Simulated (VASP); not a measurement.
Given:

```xyz
4
Lattice="1.4406 0.8317 4.6432 -1.4406 0.8317 4.6432 0.0000 -1.6634 4.6432" Properties=species:S:1:pos:R:3 pbc="T T T"
Li     0.0000     0.0000     0.0000
Cr     0.0000     0.0000     6.9648
O      0.0000     0.0000     3.3745
O      0.0000     0.0000    10.5552
```

Level of theory: LDA (Ceperley-Alder, Perdew-Zunger), VASP's LDA PAW potentials (set 64) (plane waves; VASP). Run with 520 eV cut-off, 10×10×10 Γ-centred mesh, tetrahedra with Blöchl corrections, potentials Li_sv Cr_pv O.

The run has a spin-polarised start. With one Cr in the cell, the state is ferromagnetic (3 μB per cell). Other spin orders were not tried in this run.

Task: Tabulate the total density of states (states/eV per cell) against energy (eV; zero at the valence-band maximum or, without a gap, the Fermi level).

Result: 
(E (eV), DOS (states/eV)): (-9.95, 0.00); (-9.83, 0.00); (-9.59, 0.00); (-9.47, 0.00); (-9.23, 0.00); (-9.11, 0.00); (-8.87, 0.00); (-8.75, 0.00); (-8.51, 0.00); (-8.39, 0.00); (-8.27, 0.00); (-8.03, 0.08); (-7.91, 0.33); (-7.67, 0.64); (-7.55, 0.84); (-7.31, 1.95); (-7.19, 2.44); (-6.95, 3.28); (-6.83, 2.90); (-6.71, 3.64); (-6.47, 2.64); (-6.35, 2.47); (-6.11, 2.22); (-5.99, 2.56); (-5.75, 3.50); (-5.63, 2.82); (-5.39, 3.40); (-5.27, 3.75); (-5.15, 3.26); (-4.91, 2.57); (-4.79, 2.29); (-4.55, 2.52); (-4.43, 3.43); (-4.19, 3.18); (-4.07, 2.98); (-3.83, 2.50); (-3.71, 2.28); (-3.59, 2.20); (-3.35, 1.49); (-3.23, 1.11); (-2.99, 0.57); (-2.87, 0.27); (-2.63, 0.00); (-2.51, 0.00); (-2.39, 0.00); (-2.15, 0.00); (-2.03, 0.00); (-1.79, 0.00); (-1.67, 0.07); (-1.43, 0.57); (-1.31, 1.29); (-1.07, 2.71); (-0.95, 1.80); (-0.83, 0.58); (-0.59, 0.91); (-0.47, 2.46); (-0.23, 3.78); (-0.11, 4.35); (0.13, 0.00); (0.25, 0.00); (0.49, 0.19); (0.61, 0.35); (0.73, 0.57); (0.97, 1.08); (1.09, 1.91); (1.33, 1.26); (1.45, 0.98); (1.69, 1.63); (1.81, 2.49); (2.05, 5.44); (2.17, 6.54); (2.29, 7.18); (2.53, 0.22); (2.65, 0.00); (2.89, 0.00); (3.01, 0.00); (3.25, 1.11); (3.37, 1.60); (3.61, 6.49); (3.73, 3.54)
Within 2 eV below the valence-band maximum the largest weight inside VASP's projection spheres is Cr d.

The structure comes from a computed database's LiCrO2 entry (R-3m); how it stands against other phases isn't given here. It was relaxed first.
